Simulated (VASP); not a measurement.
A cell of CdF$_{2}$ (fluorite) near equilibrium:

```
CdF2
1.0
    0.00000     2.69927     2.69927
    2.69927     0.00000     2.69927
    2.69927     2.69927     0.00000
Cd F
1 2
Direct
  0.00000   0.00000   0.00000
  0.25000   0.25000   0.25000
  0.75000   0.75000   0.75000
```

Calculation: PBEsol GGA, VASP's PBE PAW potentials (set 64) (plane waves; VASP).

| run | ΔE (meV/atom) | σxx | σyy | σzz | largest shear component, with its sign (GPa) | largest force (eV/Å) | gap (eV) |
|---|---|---|---|---|---|---|---|
| as it is | 0.0 | -0.27 | -0.27 | -0.27 | 0.00 | 0.000 | 2.90 |
| after one change | 10.3 | 5.23 | 5.23 | 5.23 | 0.00 | 0.000 | 3.06 |
Stress is in GPa, positive when the cell is compressed; gaps are those on the k-mesh, and 0.00 means metallic.

### Question
What was changed between the two runs?
(A) isotropic strain of -1.5 %
(B) biaxial strain of +2.0 % in the xz plane
(C) biaxial strain of +3.0 % in the xy plane
(D) uniaxial strain of -1.5 % along y

### Answer
A, isotropic strain of -1.5 %

The compound is CdF2 in the fluorite structure.
